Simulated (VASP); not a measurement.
Level of theory: PBEsol GGA, VASP's PBE PAW potentials (set 64) (plane waves; VASP 6.6.1).

The input files of a VASP run:

### POSCAR
```
NaBi
1
    3.4052000000     0.0000000000     0.0000000000
    0.0000000000     3.4052000000     0.0000000000
    0.0000000000     0.0000000000     4.8671400000
Na Bi
1 1
Direct
  0.5000000000   0.5000000000   0.5000000000
  0.0000000000   0.0000000000   0.0000000000
```

INCAR:
```
ALGO  =  Normal
EDIFF  =  1E-6
ENCUT  =  400
GGA  =  PS
ISIF  =  2
ISMEAR  =  1
LASPH  =  .True.
LCHARG  =  .False.
LMAXMIX  =  4
LREAL  =  .False.
LWAVE  =  .False.
NELM  =  100
PREC  =  Accurate
SIGMA  =  0.1
SYSTEM  =  NaBi
```

### KPOINTS
```
kpoints
0
gamma
 10 10 7
0 0 0
```

POTCAR, in this order: Na_pv Bi_d (PBE.64 set). Program: vasp_std.

Output

File OSZICAR:
```
       N       E                     dE             d eps       ncg     rms          rms(c)
DAV:   1     0.171951427928E+03    0.17195E+03   -0.10789E+04  2520   0.146E+03
DAV:   2     0.407451641067E+01   -0.16788E+03   -0.16640E+03  2611   0.381E+02
DAV:   3    -0.615574880708E+01   -0.10230E+02   -0.10178E+02  3220   0.115E+02
DAV:   4    -0.636726684304E+01   -0.21152E+00   -0.21151E+00  2951   0.186E+01
DAV:   5    -0.637674429679E+01   -0.94775E-02   -0.94773E-02  3726   0.316E+00    0.945E-01
DAV:   6    -0.634901750123E+01    0.27727E-01   -0.23803E-02  3241   0.240E+00    0.537E-01
DAV:   7    -0.633575392495E+01    0.13264E-01   -0.31565E-02  3143   0.231E+00    0.147E-01
DAV:   8    -0.633565027161E+01    0.10365E-03   -0.26717E-03  2905   0.745E-01    0.315E-02
DAV:   9    -0.633563593739E+01    0.14334E-04   -0.14749E-04  3290   0.180E-01    0.838E-03
DAV:  10    -0.633563618594E+01   -0.24855E-06   -0.91862E-06  3360   0.326E-02
   1 F= -.63356362E+01 E0= -.63357294E+01  d E =0.279547E-03
```

OUTCAR:
```
------------------------ aborting loop because EDIFF is reached ----------------------------------------
  FORCE on cell =-STRESS in cart. coord.  units (eV):
  Direction    XX          YY          ZZ          XY          YZ          ZX
  --------------------------------------------------------------------------------------
  Total       -0.1409589     -0.1409589     -0.2751584      0.0000000      0.0000000      0.0000000
  in kB       -4.0016941     -4.0016941     -7.8114969      0.0000000      0.0000000      0.0000000
  external PRESSURE =      -5.2716284 kB  Pullay stress =       0.0000000 kB
  volume of cell :       56.44
      direct lattice vectors                 reciprocal lattice vectors
     3.405200000  0.000000000  0.000000000     0.293668507  0.000000000  0.000000000
     0.000000000  3.405200000  0.000000000     0.000000000  0.293668507  0.000000000
     0.000000000  0.000000000  4.867140000     0.000000000  0.000000000  0.205459469
  FREE ENERGIE OF THE ION-ELECTRON SYSTEM (eV)
  ---------------------------------------------------
  free  energy   TOTEN  =        -6.3356361859 eV

  energy  without entropy=       -6.3359157330  energy(sigma->0) =       -6.33572937
```
(Selected blocks of OUTCAR.)

The structure comes from a computed database's NaBi entry (P4/mmm); how it stands against other phases isn't given here. The cell was not relaxed at this level. The run is one of a series of settings (GGA = PS against the base run), some of them coarse on purpose.
